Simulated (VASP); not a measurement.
Method: PBE GGA, VASP's PBE PAW potentials (set 64) (plane waves; VASP).

Input for VASP

### INCAR
```
SYSTEM = Ca
PREC = Accurate
ENCUT = 480
EDIFF = 1E-7
NELM = 100
ALGO = Normal
LREAL = .FALSE.
LASPH = .TRUE.
ISMEAR = 1
SIGMA = 0.1
GGA = PE
LWAVE = .FALSE.
LCHARG = .FALSE.
ISIF = 2
```

File KPOINTS:
```
Regular mesh
0
gamma
  10 10 10
0 0 0
```

**POSCAR**
```
Ca
1
    0.0000000000     2.7764463326     2.7764463326
    2.7626331668     0.0138131658     2.7626331668
    2.7626331668     2.7626331668     0.0138131658
Ca
1
Direct
  0.0000000000   0.0000000000   0.0000000000
```

POTCAR, in this order: Ca_sv (PBE.64 set). Program: vasp_std.

**Question.** Estimate the energy per atom (σ→0), band gap (on the k-mesh).

**Answer.** 
| Quantity | Result |
|---|---|
| energy per atom (σ→0) | -1.931 eV/atom |
| band gap (on the k-mesh) | none (metal, semimetal or under 0.01 eV) |

**OSZICAR**
```
...
DAV:   6    -0.193342524081E+01    0.76035E-02   -0.11653E-02  3968   0.137E+00    0.135E+00
DAV:   7    -0.193127243262E+01    0.21528E-02   -0.17042E-02  3977   0.181E+00    0.104E-01
DAV:   8    -0.193085536609E+01    0.41707E-03   -0.21318E-03  3795   0.490E-01    0.209E-02
DAV:   9    -0.193086704215E+01   -0.11676E-04   -0.11443E-04  4611   0.894E-02    0.489E-03
DAV:  10    -0.193086760363E+01   -0.56148E-06   -0.65771E-06  4487   0.286E-02    0.991E-04
DAV:  11    -0.193086691511E+01    0.68852E-06   -0.32042E-07  4902   0.619E-03    0.457E-04
DAV:  12    -0.193086682021E+01    0.94902E-07   -0.25269E-08  2430   0.126E-03
   1 F= -.19308668E+01 E0= -.19309083E+01  d E =0.124553E-03
```

The compound is Ca in the fcc structure. This cell was strained or had an atom moved on purpose.
